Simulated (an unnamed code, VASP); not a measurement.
# One calculation of Zr5Sn3, two programs

```
Zr Sn
1.0
     2.99548    1.72944    6.45907
    -2.99548    1.72944    6.45907
     0.00000   -3.45888    6.45907
Zr Sn
5 3
Cartesian
  0.0000 0.0000 8.4134
  0.0000 0.0000 10.9638
  1.2083 1.7294 6.4591
  0.8936 -1.9112 6.4591
  -2.1019 0.1817 6.4591
  1.4803 2.5640 9.6886
  1.4803 -2.5640 9.6886
  -2.9607 0.0000 9.6886
```

Alike in both runs: functional PBE; k mesh 3 × 3 × 3; occupations gaussian, width 0.1 eV; no spin polarisation.

The unnamed code relaxed the structure, and its values are those at the end. VASP's run is a single point on that final structure, the one shown.

|  | VASP | unnamed code |
| --- | --- | --- |
| version | VASP 6.6.1 | unnamed code |
| potentials or method | VASP PAW PBE potentials, release 64 (Zr_sv, Sn_d), cutoff 520 eV | scalar-relativistic, plane waves, PAW |
| valence electrons in the cell | 102 | 102 |

```csv
,VASP,unnamed code,unnamed code less VASP
gap on the k mesh at the Fermi level (eV),none,none,-
pressure (GPa),0.0,0.0,-0.02
rms of the force components (eV/Å),0.006,0.004,-0.0011
```

A gap of «none» marks a metal or a gap that the smearing closes. With one functional, cell and mesh, what is left measures potentials, basis and numerics.

The k mesh is coarse, so the values compare programs but aren't converged.
